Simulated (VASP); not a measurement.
Method: LDA (Ceperley-Alder, Perdew-Zunger), VASP's LDA PAW potentials (set 64) (plane waves; VASP).

The input files of a VASP run:

**INCAR**
```
# general
SYSTEM  = MnSb
PREC    = Accurate
ENCUT   = 500   # plane-wave cut-off (eV)
LREAL   = .FALSE.   # projection in real space or not
LASPH   = .TRUE.   # aspherical one-centre terms

# electronic loop
EDIFF   = 1E-6
NELM    = 100   # most electronic steps
ALGO    = Normal   # blocked Davidson
LMAXMIX = 4   # l cut-off of mixed one-centre charges

# smearing
ISMEAR  = 1   # Methfessel-Paxton
SIGMA   = 0.1   # width (eV)

# spin
ISPIN   = 2   # spin-polarised
MAGMOM  = 2*2.1 2*-0.1

# ions
IBRION  = 2
NSW     = 40   # most ionic steps
ISIF    = 3   # ions, shape and volume
EDIFFG  = -0.02
PSTRESS = 450

# output
LWAVE   = .FALSE.
LCHARG  = .FALSE.
LORBIT  = 10
```

### KPOINTS
```
Regular mesh
0
gamma
  9 9 7
0 0 0
```

POSCAR:
```
MnSb
1.0
  1.9135229371  -3.3143191950   0.0000000000
  1.9135229371   3.3143191950   0.0000000000
  0.0000000000   0.0000000000   4.5604952882
Mn Sb
2 2
Cart
  0.0000000000   0.0000000000   2.2802476441
  0.0000000000   0.0000000000   0.0000000000
  1.9135229371   1.1047752745   1.1401238221
  1.9135229371  -1.1047752745   3.4203714662
```

POTCAR, in this order: Mn_pv Sb (LDA.64 set). Program: vasp_std.

What VASP printed:

OSZICAR:
```
       N       E                     dE             d eps       ncg     rms          rms(c)
DAV:   1     0.343940405781E+03    0.34394E+03   -0.18828E+04  4968   0.159E+03
DAV:   2    -0.127129584203E+02   -0.35665E+03   -0.34682E+03  4800   0.443E+02
DAV:   3    -0.297300072091E+02   -0.17017E+02   -0.16685E+02  5656   0.110E+02
DAV:   4    -0.300504959988E+02   -0.32049E+00   -0.32027E+00  5032   0.157E+01
DAV:   5    -0.300589796335E+02   -0.84836E-02   -0.84834E-02  5680   0.264E+00    0.222E+01
DAV:   6    -0.306533491668E+02   -0.59437E+00   -0.23395E+01  5016   0.519E+01    0.125E+01
DAV:   7    -0.290292105505E+02    0.16241E+01   -0.12617E+01  4992   0.370E+01    0.791E+00
DAV:   8    -0.288150562005E+02    0.21415E+00   -0.99132E-01  4848   0.940E+00    0.204E+00
DAV:   9    -0.288130726044E+02    0.19836E-02   -0.47977E-02  5392   0.192E+00    0.764E-01
DAV:  10    -0.288127337346E+02    0.33887E-03   -0.24877E-03  5376   0.443E-01    0.379E-01
DAV:  11    -0.288122878796E+02    0.44586E-03   -0.99364E-04  5088   0.266E-01    0.107E-01
DAV:  12    -0.288123159171E+02   -0.28037E-04   -0.12860E-04  5104   0.116E-01    0.411E-02
DAV:  13    -0.288123205677E+02   -0.46507E-05   -0.84157E-06  5088   0.266E-02    0.136E-02
DAV:  14    -0.288123212773E+02   -0.70955E-06   -0.68146E-07  2576   0.685E-03
   1 F= -.12565368E+02 E0= -.12565437E+02  d E =-.125654E+02  mag=     0.0007
       N       E                     dE             d eps       ncg     rms          rms(c)
DAV:   1    -0.501401549343E+02   -0.21328E+02   -0.38159E+02  4896   0.241E+02    0.634E+01
DAV:   2    -0.383895776356E+02    0.11751E+02   -0.28824E+02  4864   0.194E+02    0.340E+01
DAV:   3    -0.262925091318E+02    0.12097E+02   -0.15367E+02  4800   0.124E+02    0.167E+01
DAV:   4    -0.248604552980E+02    0.14321E+01   -0.68326E+00  4872   0.231E+01    0.917E+00
DAV:   5    -0.245867341893E+02    0.27372E+00   -0.37341E-01  5360   0.568E+00    0.702E+00
DAV:   6    -0.243359404609E+02    0.25079E+00   -0.87801E-01  4896   0.956E+00    0.364E+00
DAV:   7    -0.243317031924E+02    0.42373E-02   -0.36724E-02  4800   0.230E+00    0.231E+00
DAV:   8    -0.243303208066E+02    0.13824E-02   -0.32536E-03  5504   0.545E-01    0.397E-01
DAV:   9    -0.243301191131E+02    0.20169E-03   -0.11310E-03  5232   0.350E-01    0.757E-02
DAV:  10    -0.243301263435E+02   -0.72304E-05   -0.64865E-05  4920   0.645E-02    0.919E-02
DAV:  11    -0.243301251828E+02    0.11607E-05   -0.28649E-06  3872   0.157E-02    0.488E-02
DAV:  12    -0.243301240776E+02    0.11052E-05   -0.27873E-06  4000   0.179E-02    0.201E-02
DAV:  13    -0.243301240097E+02    0.67871E-07   -0.38088E-07  2480   0.605E-03
   2 F= -.11062452E+02 E0= -.11062177E+02  d E =0.150292E+01  mag=    -0.0000
       N       E                     dE             d eps       ncg     rms          rms(c)
DAV:   1    -0.509631183587E+02   -0.26633E+02   -0.27126E+02  4704   0.234E+02    0.496E+01
DAV:   2    -0.748782174621E+02   -0.23915E+02   -0.79428E+02  5696   0.235E+02    0.522E+01
DAV:   3    -0.295357314984E+02    0.45342E+02   -0.16027E+02  5120   0.114E+02    0.150E+01
DAV:   4    -0.285899263794E+02    0.94581E+00   -0.84619E+00  5344   0.214E+01    0.102E+01
DAV:   5    -0.283106011662E+02    0.27933E+00   -0.46888E-01  5224   0.497E+00    0.432E+00
DAV:   6    -0.282544098599E+02    0.56191E-01   -0.92027E-02  5432   0.267E+00    0.190E+00
DAV:   7    -0.282503507699E+02    0.40591E-02   -0.12476E-02  5448   0.739E-01    0.547E-01
DAV:   8    -0.282495152758E+02    0.83549E-03   -0.22507E-03  5224   0.445E-01    0.152E-01
DAV:   9    -0.282494977771E+02    0.17499E-04   -0.38519E-04  5416   0.148E-01    0.600E-02
DAV:  10    -0.282494921635E+02    0.56137E-05   -0.17761E-05  4848   0.369E-02    0.492E-02
DAV:  11    -0.282494899985E+02    0.21650E-05   -0.43160E-06  5128   0.127E-02    0.230E-02
DAV:  12    -0.282494898213E+02    0.17722E-06   -0.10536E-06  2392   0.747E-03
   3 F= -.12692018E+02 E0= -.12691958E+02  d E =-.126650E+00  mag=    -0.0000
       N       E                     dE             d eps       ncg     rms          rms(c)
DAV:   1    -0.282158428767E+02    0.33647E-01   -0.65096E-02  4784   0.334E+00    0.716E-01
DAV:   2    -0.282171404278E+02   -0.12976E-02   -0.79108E-02  4912   0.313E+00    0.678E-01
DAV:   3    -0.282110057175E+02    0.61347E-02   -0.23981E-02  4928   0.176E+00    0.936E-02
DAV:   4    -0.282109290597E+02    0.76658E-04   -0.95558E-04  4720   0.164E-01    0.371E-02
DAV:   5    -0.282109134792E+02    0.15581E-04   -0.44713E-05  5232   0.659E-02    0.242E-02
DAV:   6    -0.282109125573E+02    0.92186E-06   -0.54505E-06  4672   0.208E-02
   4 F= -.12692568E+02 E0= -.12692501E+02  d E =-.127200E+00  mag=     0.0000
       N       E                     dE             d eps       ncg     rms          rms(c)
DAV:   1    -0.281953594696E+02    0.15554E-01   -0.11373E-02  4784   0.140E+00    0.301E-01
DAV:   2    -0.281955941755E+02   -0.23471E-03   -0.14051E-02  4928   0.132E+00    0.285E-01
DAV:   3    -0.281945059215E+02    0.10883E-02   -0.42171E-03  4928   0.740E-01    0.394E-02
DAV:   4    -0.281944927373E+02    0.13184E-04   -0.17074E-04  4720   0.678E-02    0.160E-02
DAV:   5    -0.281944895088E+02    0.32286E-05   -0.94677E-06  5200   0.307E-02    0.971E-03
DAV:   6    -0.281944892833E+02    0.22547E-06   -0.94242E-07  2544   0.920E-03
   5 F= -.12692569E+02 E0= -.12692500E+02  d E =-.127201E+00  mag=    -0.0000
       N       E                     dE             d eps       ncg     rms          rms(c)
DAV:   1    -0.281953357517E+02   -0.84624E-03   -0.70497E-02  4928   0.223E+00    0.386E-01
DAV:   2    -0.281934562337E+02    0.18795E-02   -0.85833E-03  5136   0.980E-01    0.251E-01
DAV:   3    -0.281929195304E+02    0.53670E-03   -0.39017E-03  5024   0.717E-01    0.126E-01
DAV:   4    -0.281926616926E+02    0.25784E-03   -0.70358E-04  5136   0.246E-01    0.220E-02
DAV:   5    -0.281926541106E+02    0.75820E-05   -0.45423E-05  4976   0.576E-02    0.114E-02
DAV:   6    -0.281926520985E+02    0.20121E-05   -0.20919E-06  4032   0.135E-02    0.747E-03
DAV:   7    -0.281926516151E+02    0.48344E-06   -0.77187E-07  2320   0.953E-03
   6 F= -.12693009E+02 E0= -.12692903E+02  d E =-.440290E-03  mag=    -0.0000
       N       E                     dE             d eps       ncg     rms          rms(c)
DAV:   1    -0.281921811517E+02    0.47095E-03   -0.92157E-03  4928   0.807E-01    0.140E-01
DAV:   2    -0.281919384353E+02    0.24272E-03   -0.11278E-03  5136   0.357E-01    0.912E-02
DAV:   3    -0.281918668658E+02    0.71569E-04   -0.51182E-04  5024   0.260E-01    0.454E-02
DAV:   4    -0.281918326907E+02    0.34175E-04   -0.91397E-05  5136   0.885E-02    0.815E-03
DAV:   5    -0.281918314878E+02    0.12029E-05   -0.59716E-06  4688   0.211E-02    0.418E-03
DAV:   6    -0.281918311288E+02    0.35897E-06   -0.27065E-07  2304   0.528E-03
   7 F= -.12693041E+02 E0= -.12692913E+02  d E =-.472188E-03  mag=     0.0000
```

OUTCAR:
```
------------------------ aborting loop because EDIFF is reached ----------------------------------------
  FORCE on cell =-STRESS in cart. coord.  units (eV):
  Direction    XX          YY          ZZ          XY          YZ          ZX
  --------------------------------------------------------------------------------------
  Total       15.5539796     15.5539831     15.5626856      0.0000000      0.0000000      0.0000000
  in kB      451.6024050    451.6025073    451.8551811      0.0000000      0.0000000      0.0000000
  external PRESSURE =       1.6866978 kB  Pullay stress =     450.0000000 kB
  volume of cell :       55.18
      direct lattice vectors                 reciprocal lattice vectors
     1.880848408 -3.257725372  0.000000000     0.265837480 -0.153481323 -0.000000000
     1.880848408  3.257725372  0.000000000     0.265837480  0.153481323  0.000000000
     0.000000000 -0.000000000  4.502954935    -0.000000000 -0.000000000  0.222076395
 POSITION                                       TOTAL-FORCE (eV/Angst)
 -----------------------------------------------------------------------------------
      0.00000     -0.00000      2.25148        -0.000000      0.000000      0.000000
      0.00000     -0.00000      0.00000        -0.000000      0.000000      0.000000
      1.88085      1.08591      1.12574         0.000000     -0.000000     -0.000000
      1.88085     -1.08591      3.37722        -0.000000      0.000000      0.000000
 -----------------------------------------------------------------------------------
    total drift:                                0.000000      0.000000      0.000000
  FREE ENERGIE OF THE ION-ELECTRON SYSTEM (eV)
  ---------------------------------------------------
  free  energy   TOTEN  =       -28.1918311288 eV

  energy  without entropy=      -28.1914469996  energy(sigma->0) =      -28.19170309
  enthalpy is  TOTEN    =       -12.6930412061 eV   P V=       15.4987899227

 total charge

# of ion       s       p       d       tot
------------------------------------------
    1        0.410   6.457   5.548  12.415
    2        0.410   6.457   5.548  12.415
    3        1.124   1.473   0.147   2.745
    4        1.124   1.473   0.147   2.745
--------------------------------------------------
tot          3.068  15.862  11.391  30.320

 magnetization (x)

# of ion       s       p       d       tot
------------------------------------------
    1        0.000   0.000   0.000   0.000
    2        0.000   0.000   0.000   0.000
    3        0.000   0.000   0.000   0.000
    4        0.000   0.000   0.000   0.000
--------------------------------------------------
tot          0.000   0.000   0.000   0.000

 reached required accuracy - stopping structural energy minimisation
```
(Selected blocks of OUTCAR.)

### CONTCAR
```
MnSb
   1.00000000000000
     1.8808484075377803   -3.2577253722453299    0.0000000000000000
     1.8808484075377803    3.2577253722453299    0.0000000000000000
     0.0000000000000000   -0.0000000000000000    4.5029549350929923
  Mn              Sb
     2     2
Direct
     0.0000000000000000    0.0000000000000000    0.5000000000000000
     0.0000000000000000    0.0000000000000000    0.0000000000000000
     0.3333330000000032    0.6666669999999968    0.2500000000000000
     0.6666669999999968    0.3333330000000032    0.7500000000000000
```

Energy and stress use the plane-wave basis of the starting cell.

The compound is MnSb in the NiAs type structure. This run relaxes it under an external pressure of 45 GPa. Symmetry was kept, so distortions that lower it aren't found.
